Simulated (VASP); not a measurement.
Calculation: PBE GGA, VASP's PBE PAW potentials (set 64) (plane waves; VASP 6.6.1).

VASP ran on this input.

POSCAR:
```
GaN
2.2750710
  0.0000000000   1.0000001635   1.0000001635
  0.9850001610   0.0000000000   1.0000001635
  0.9850001610   1.0000001635   0.0000000000
Ga N
1 1
Cartesian
  0.0000000000   0.0000000000   0.0000000000
  0.4925000805   0.5000000818   0.5000000818
```

### KPOINTS
```
kpoints
0
Gamma
 10 10 10
```

### INCAR
```
ALGO = Normal
EDIFF = 1E-7
ENCUT = 600
GGA = PE
ISIF = 2
ISMEAR = 0
LASPH = T
LCHARG = F
LMAXMIX = 4
LREAL = F
LWAVE = F
NELM = 100
PREC = Accurate
SIGMA = 0.05
SYSTEM = GaN
```

POTCAR, in this order: Ga_d N (PBE.64 set). Program: vasp_std.

What VASP printed:

File OSZICAR:
```
       N       E                     dE             d eps       ncg     rms          rms(c)
DAV:   1     0.936399554004E+02    0.93640E+02   -0.10575E+04  2873   0.270E+03
DAV:   2    -0.622711247557E+01   -0.99867E+02   -0.94536E+02  2985   0.382E+02
DAV:   3    -0.139967306281E+02   -0.77696E+01   -0.77148E+01  3037   0.955E+01
DAV:   4    -0.141282974462E+02   -0.13157E+00   -0.13147E+00  3141   0.135E+01
DAV:   5    -0.141303338369E+02   -0.20364E-02   -0.20364E-02  2973   0.149E+00    0.766E+00
DAV:   6    -0.121476203951E+02    0.19827E+01   -0.60005E+00  4113   0.489E+01    0.265E+00
DAV:   7    -0.121594526171E+02   -0.11832E-01   -0.36172E-01  2662   0.830E+00    0.175E+00
DAV:   8    -0.121559927972E+02    0.34598E-02   -0.72901E-02  3056   0.455E+00    0.802E-01
DAV:   9    -0.121506259438E+02    0.53669E-02   -0.22487E-02  4010   0.382E+00    0.194E-01
DAV:  10    -0.121509557184E+02   -0.32977E-03   -0.17898E-03  2983   0.702E-01    0.743E-02
DAV:  11    -0.121508888423E+02    0.66876E-04   -0.30391E-04  3898   0.332E-01    0.137E-02
DAV:  12    -0.121508946314E+02   -0.57891E-05   -0.29154E-05  3012   0.744E-02    0.841E-03
DAV:  13    -0.121508944276E+02    0.20381E-06   -0.16923E-06  3090   0.129E-02    0.254E-03
DAV:  14    -0.121508943700E+02    0.57583E-07   -0.15137E-07  2283   0.379E-03
   1 F= -.12150894E+02 E0= -.12150894E+02  d E =-.882534E-14
```

### OUTCAR
```
------------------------ aborting loop because EDIFF is reached ----------------------------------------
  FORCE on cell =-STRESS in cart. coord.  units (eV):
  Direction    XX          YY          ZZ          XY          YZ          ZX
  --------------------------------------------------------------------------------------
  Total        0.5177132      0.2610782      0.2610782     -0.0000000      0.0000000     -0.0000000
  in kB       35.7559693     18.0314168     18.0314168     -0.0000000      0.0000000     -0.0000000
  external PRESSURE =      23.9396010 kB  Pullay stress =       0.0000000 kB
  volume of cell :       23.20
      direct lattice vectors                 reciprocal lattice vectors
     0.000000000  2.275071372  2.275071372    -0.223120127  0.219773325  0.219773325
     2.240945301  0.000000000  2.275071372     0.223120127 -0.219773325  0.219773325
     2.240945301  2.275071372  0.000000000     0.223120127  0.219773325 -0.219773325
  FREE ENERGIE OF THE ION-ELECTRON SYSTEM (eV)
  ---------------------------------------------------
  free  energy   TOTEN  =       -12.1508943700 eV

  energy  without entropy=      -12.1508943700  energy(sigma->0) =      -12.15089437
```
(Selected blocks of OUTCAR.)

The compound is GaN in the zinc blende structure, a metastable form; wurtzite is the usual one. This cell was strained or had an atom moved on purpose.
